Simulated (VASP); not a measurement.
Level of theory: r2SCAN meta-GGA, VASP's PBE PAW potentials (set 64) (plane waves; VASP 6.6.1).

Input for VASP

File POSCAR:
```
Nb3Si
1.0
  5.0517615548   0.0000000000   0.0000000000
  0.0000000000   5.0517615548   0.0000000000
  0.0000000000   0.0000000000   5.0517615548
Nb Si
6 2
Cartesian
  0.0000000000   2.5258807774   3.7888211661
  0.0000000000   2.5258807774   1.2629403887
  3.7888211661   0.0000000000   2.5258807774
  1.2629403887   0.0000000000   2.5258807774
  2.5258807774   3.7888211661   0.0000000000
  2.5258807774   1.2629403887   0.0000000000
  2.5258807774   2.5258807774   2.5258807774
  0.0000000000   0.0000000000   0.0000000000
```

KPOINTS:
```
Automatic mesh
0
gamma
 6 6 6
```

INCAR:
```
SYSTEM = Nb3Si
PREC = Accurate; ENCUT = 400; LREAL = F
LASPH = T
EDIFF = 1E-6; NELM = 100; ALGO = Normal
LMAXMIX = 4; LMIXTAU = T
ISMEAR = 1; SIGMA = 0.1
METAGGA = R2SCAN
IBRION = 2; NSW = 60; ISIF = 3
EDIFFG = -0.02
LWAVE = F; LCHARG = F
```

POTCAR, in this order: Nb_sv Si (PBE.64 set). Program: vasp_std.

Output of the run:

### OUTCAR
```
 ion  position               nearest neighbor table
   1  0.000  0.500  0.750-   2 2.53   2 2.53   8 2.82   7 2.82   8 2.82   7 2.82
   2  0.000  0.500  0.250-   1 2.53   1 2.53   8 2.82   7 2.82   8 2.82   7 2.82
   3  0.750  0.000  0.500-   4 2.53   4 2.53   8 2.82   8 2.82   7 2.82   7 2.82
   4  0.250  0.000  0.500-   3 2.53   3 2.53   8 2.82   8 2.82   7 2.82   7 2.82
   5  0.500  0.750  0.000-   6 2.53   6 2.53   8 2.82   7 2.82   7 2.82   8 2.82
   6  0.500  0.250  0.000-   5 2.53   5 2.53   8 2.82   7 2.82   7 2.82   8 2.82
   7  0.500  0.500  0.500-   1 2.82   2 2.82   3 2.82   4 2.82   5 2.82   6 2.82   5 2.82   6 2.82
                             3 2.82   4 2.82   1 2.82   2 2.82
   8  0.000  0.000  0.000-   1 2.82   2 2.82   3 2.82   4 2.82   5 2.82   6 2.82   3 2.82   4 2.82
                             1 2.82   2 2.82   5 2.82   6 2.82
  LATTYP: Found a simple cubic cell.
 ALAT       =     5.0517615548
 Subroutine PRICEL returns:
 Original cell was already a primitive cell.
 Subroutine GETGRP returns: Found 48 space group operations
The static configuration has the point symmetry T_h .
 The point group associated with its full space group is O_h .
The dynamic configuration has the point symmetry T_h .
 Subroutine INISYM returns: Found 48 space group operations
 Subroutine IBZKPT returns following result:
 Found     20 irreducible k-points:

 Following reciprocal coordinates:
            Coordinates               Weight
  0.000000  0.000000  0.000000      1.000000
  0.166667  0.000000  0.000000      6.000000
  0.333333  0.000000  0.000000      6.000000
  0.500000  0.000000  0.000000      3.000000
  0.166667  0.166667  0.000000     12.000000
  0.333333  0.166667  0.000000     24.000000
  0.500000  0.166667  0.000000     12.000000
  0.333333  0.333333  0.000000     12.000000
  0.500000  0.333333  0.000000     12.000000
  0.500000  0.500000  0.000000      3.000000
  0.166667  0.166667  0.166667      8.000000
  0.333333  0.166667  0.166667     24.000000
  0.500000  0.166667  0.166667     12.000000
  0.333333  0.333333  0.166667     24.000000
  0.500000  0.333333  0.166667     24.000000
...
```

### OSZICAR
```
       N       E                     dE             d eps       ncg     rms          rms(c)
DAV:   1     0.844612387233E+03    0.84461E+03   -0.42556E+04  2048   0.149E+03
DAV:   2    -0.114713142556E+03   -0.95933E+03   -0.94227E+03  2409   0.625E+02
DAV:   3    -0.201966792029E+03   -0.87254E+02   -0.85444E+02  3440   0.128E+02
DAV:   4    -0.209709565140E+03   -0.77428E+01   -0.76023E+01  3544   0.339E+01
DAV:   5    -0.210330765583E+03   -0.62120E+00   -0.61839E+00  3392   0.926E+00    0.293E+01
DAV:   6    -0.175323639347E+03    0.35007E+02   -0.21942E+01  3088   0.338E+01    0.590E+00
DAV:   7    -0.164958920909E+03    0.10365E+02   -0.45806E+00  2392   0.112E+01    0.309E+00
DAV:   8    -0.172121266704E+03   -0.71623E+01   -0.38853E+00  2352   0.988E+00    0.168E+00
DAV:   9    -0.169931481458E+03    0.21898E+01   -0.59597E-01  2480   0.503E+00    0.978E-01
DAV:  10    -0.169185315614E+03    0.74617E+00   -0.25522E-01  3032   0.203E+00    0.734E-01
DAV:  11    -0.169579902633E+03   -0.39459E+00   -0.57936E-02  2440   0.168E+00    0.592E-01
DAV:  12    -0.169677654008E+03   -0.97751E-01   -0.17328E-02  2440   0.820E-01    0.266E-01
DAV:  13    -0.169835051516E+03   -0.15740E+00   -0.68287E-02  2256   0.167E+00    0.153E-01
DAV:  14    -0.169824813005E+03    0.10239E-01   -0.12966E-02  2368   0.704E-01    0.941E-02
DAV:  15    -0.169824054697E+03    0.75831E-03   -0.16861E-03  3824   0.199E-01    0.156E-01
DAV:  16    -0.169826378148E+03   -0.23235E-02   -0.65180E-04  2336   0.159E-01    0.181E-01
DAV:  17    -0.169827565337E+03   -0.11872E-02   -0.20882E-04  2536   0.889E-02    0.184E-01
DAV:  18    -0.169827409694E+03    0.15564E-03   -0.50985E-04  2288   0.105E-01    0.132E-01
DAV:  19    -0.169827387513E+03    0.22181E-04   -0.94170E-05  2920   0.336E-02    0.960E-02
DAV:  20    -0.169827398293E+03   -0.10780E-04   -0.61705E-06  2008   0.131E-02    0.951E-02
DAV:  21    -0.169827356132E+03    0.42161E-04   -0.97740E-05  2560   0.336E-02    0.460E-02
DAV:  22    -0.169827348053E+03    0.80790E-05   -0.50693E-05  2568   0.314E-02    0.133E-02
DAV:  23    -0.169827355617E+03   -0.75637E-05   -0.88877E-06  2248   0.151E-02    0.665E-03
DAV:  24    -0.169827355162E+03    0.45480E-06   -0.41783E-07  1392   0.520E-03
   1 F= -.16982736E+03 E0= -.16982675E+03  d E =-.169827E+03
       N       E                     dE             d eps       ncg     rms          rms(c)
DAV:   1    -0.172410298485E+03   -0.25829E+01   -0.12147E+02  2253   0.905E+01    0.122E+01
DAV:   2    -0.170329766335E+03    0.20805E+01   -0.13377E+01  2754   0.236E+01    0.646E+00
DAV:   3    -0.169676815363E+03    0.65295E+00   -0.40793E+00  3230   0.110E+01    0.210E+00
DAV:   4    -0.169523743468E+03    0.15307E+00   -0.52243E-01  2541   0.323E+00    0.951E-01
DAV:   5    -0.169665102989E+03   -0.14136E+00   -0.33209E-01  3012   0.267E+00    0.652E-01
DAV:   6    -0.169649456555E+03    0.15646E-01   -0.14008E-01  2129   0.223E+00    0.604E-01
DAV:   7    -0.169700141353E+03   -0.50685E-01   -0.74682E-02  3090   0.133E+00    0.164E-01
DAV:   8    -0.169711146405E+03   -0.11005E-01   -0.11862E-02  2728   0.637E-01    0.178E-01
DAV:   9    -0.169712407879E+03   -0.12615E-02   -0.12707E-03  3077   0.203E-01    0.100E-01
DAV:  10    -0.169712365308E+03    0.42571E-04   -0.31307E-04  3322   0.786E-02    0.325E-02
DAV:  11    -0.169712504917E+03   -0.13961E-03   -0.63943E-05  2482   0.596E-02    0.176E-02
DAV:  12    -0.169712509319E+03   -0.44028E-05   -0.29898E-05  3172   0.263E-02    0.518E-03
DAV:  13    -0.169712520471E+03   -0.11152E-04   -0.22917E-05  2724   0.298E-02    0.619E-03
DAV:  14    -0.169712522141E+03   -0.16696E-05   -0.20581E-06  1586   0.960E-03    0.267E-03
DAV:  15    -0.169712521712E+03    0.42915E-06   -0.33887E-07  1336   0.499E-03
   2 F= -.16971252E+03 E0= -.16971128E+03  d E =0.114833E+00
       N       E                     dE             d eps       ncg     rms          rms(c)
DAV:   1    -0.171069288924E+03   -0.13568E+01   -0.51483E+01  2083   0.587E+01    0.900E+00
DAV:   2    -0.170149370615E+03    0.91992E+00   -0.49893E+00  2514   0.153E+01    0.402E+00
DAV:   3    -0.169816415479E+03    0.33296E+00   -0.16801E+00  3132   0.730E+00    0.175E+00
DAV:   4    -0.169847122598E+03   -0.30707E-01   -0.24780E-01  2577   0.228E+00    0.751E-01
DAV:   5    -0.169844413482E+03    0.27091E-02   -0.11228E-01  3124   0.152E+00    0.466E-01
DAV:   6    -0.169850018231E+03   -0.56047E-02   -0.56530E-02  2115   0.148E+00    0.393E-01
DAV:   7    -0.169870084914E+03   -0.20067E-01   -0.37362E-02  2997   0.949E-01    0.700E-02
DAV:   8    -0.169874192354E+03   -0.41074E-02   -0.61790E-03  2802   0.434E-01    0.975E-02
DAV:   9    -0.169873663386E+03    0.52897E-03   -0.12889E-03  2382   0.234E-01    0.288E-02
DAV:  10    -0.169874272471E+03   -0.60908E-03   -0.19498E-03  2261   0.240E-01    0.208E-02
DAV:  11    -0.169874526847E+03   -0.25438E-03   -0.30741E-04  2384   0.115E-01    0.131E-02
DAV:  12    -0.169874516748E+03    0.10099E-04   -0.40124E-05  3029   0.333E-02    0.742E-03
DAV:  13    -0.169874524086E+03   -0.73388E-05   -0.63364E-06  1896   0.164E-02    0.268E-03
DAV:  14    -0.169874524192E+03   -0.10559E-06   -0.15384E-06  1410   0.701E-03
   3 F= -.16987452E+03 E0= -.16987364E+03  d E =-.471690E-01
```

File OUTCAR:
```
------------------------ aborting loop because EDIFF is reached ----------------------------------------
  FORCE on cell =-STRESS in cart. coord.  units (eV):
  Direction    XX          YY          ZZ          XY          YZ          ZX
  --------------------------------------------------------------------------------------
  Total       -0.0646138     -0.0646138     -0.0646138     -0.0000000     -0.0000000      0.0000000
  in kB       -0.7834967     -0.7834967     -0.7834967     -0.0000000     -0.0000000      0.0000000
  external PRESSURE =      -0.7834967 kB  Pullay stress =       0.0000000 kB
  volume of cell :      132.13
      direct lattice vectors                 reciprocal lattice vectors
     5.093304434 -0.000000000  0.000000000     0.196336193 -0.000000000  0.000000000
     0.000000000  5.093304434  0.000000000     0.000000000  0.196336193  0.000000000
    -0.000000000 -0.000000000  5.093304434    -0.000000000 -0.000000000  0.196336193
 POSITION                                       TOTAL-FORCE (eV/Angst)
 -----------------------------------------------------------------------------------
     -0.00000      2.54665      3.81998        -0.000000      0.000000     -0.000000
      0.00000      2.54665      1.27333        -0.000000     -0.000000      0.000000
      3.81998     -0.00000      2.54665         0.000000      0.000000     -0.000000
      1.27333     -0.00000      2.54665        -0.000000     -0.000000     -0.000000
      2.54665      3.81998      0.00000        -0.000000     -0.000000      0.000000
      2.54665      1.27333      0.00000         0.000000      0.000000     -0.000000
      2.54665      2.54665      2.54665         0.000000     -0.000000      0.000000
      0.00000      0.00000      0.00000         0.000000     -0.000000      0.000000
 -----------------------------------------------------------------------------------
    total drift:                                0.000000      0.000000     -0.000000
  FREE ENERGIE OF THE ION-ELECTRON SYSTEM (eV)
  ---------------------------------------------------
  free  energy   TOTEN  =      -169.8745241920 eV

  energy  without entropy=     -169.8718688274  energy(sigma->0) =     -169.87363907

 reached required accuracy - stopping structural energy minimisation
```
(Selected blocks of OUTCAR.)

CONTCAR:
```
Nb3Si
   1.00000000000000
     5.0933044335383197   -0.0000000000000000    0.0000000000000000
     0.0000000000000000    5.0933044335383197    0.0000000000000000
    -0.0000000000000000   -0.0000000000000000    5.0933044335383197
  Nb              Si
     6     2
Direct
     0.0000000000000000    0.5000000000000000    0.7500000000000000
     0.0000000000000000    0.5000000000000000    0.2500000000000000
     0.7500000000000000    0.0000000000000000    0.5000000000000000
     0.2500000000000000    0.0000000000000000    0.5000000000000000
     0.5000000000000000    0.7500000000000000    0.0000000000000000
     0.5000000000000000    0.2500000000000000    0.0000000000000000
     0.5000000000000000    0.5000000000000000    0.5000000000000000
     0.0000000000000000    0.0000000000000000    0.0000000000000000
```

OUTCAR:
```
 val. band max:       11.3288804053   @ k =   0.3333   0.0000   0.0000

 cond. band min:      11.3596495892   @ k =   0.3333   0.3333   0.1667


 Fermi energy:        11.3524108555

 k-point     1 :       0.0000    0.0000    0.0000
  band No.  band energies     occupation
      1     -44.9526      2.00000
      2     -44.8246      2.00000
      3     -44.8246      2.00000
      4     -44.4768      2.00000
      5     -44.4768      2.00000
      6     -44.4768      2.00000
      7     -21.5430      2.00000
      8     -21.5430      2.00000
      9     -21.3176      2.00000
     10     -20.4987      2.00000
     11     -20.4987      2.00000
     12     -20.4987      2.00000
     13     -19.9558      2.00000
     14     -19.9558      2.00000
     15     -19.9558      2.00000
     16     -19.9169      2.00000
     17     -19.9169      2.00000
     18     -19.9169      2.00000
     19     -19.7823      2.00000
     20     -19.7823      2.00000
     21     -19.7823      2.00000
     22     -19.0064      2.00000
     23     -19.0064      2.00000
     24     -19.0064      2.00000
     25       1.5664      2.00000
     26       3.1191      2.00000
     27       7.2412      2.00000
     28       7.2412      2.00000
     29       7.2412      2.00000
     30       7.6268      2.00000
     31       7.6268      2.00000
     32       7.6268      2.00000
     33       8.1450      2.00000
     34       8.1450      2.00000
     35       8.6939      2.00000
     36       9.3759      2.00000
     37       9.3759      2.00000
     38       9.3759      2.00000
     39       9.8773      2.00000
     40      10.5866      2.00000
     41      10.5866      2.00000
     42      10.5866      2.00000
     43      11.3685      0.73183
     44      11.3685      0.73183
     45      13.8356      0.00000
     46      14.5164      0.00000
     47      14.5164      0.00000
     48      14.5164      0.00000
     49      15.3451      0.00000
     50      15.3451      0.00000
     51      15.5986      0.00000
...
```

Energy and stress use the plane-wave basis of the starting cell.

The structure comes from a computed database's Nb3Si entry (Pm-3n); how it stands against other phases isn't given here. This run relaxes it. Symmetry was kept, so distortions that lower it aren't found. The start is the result of an earlier pass.
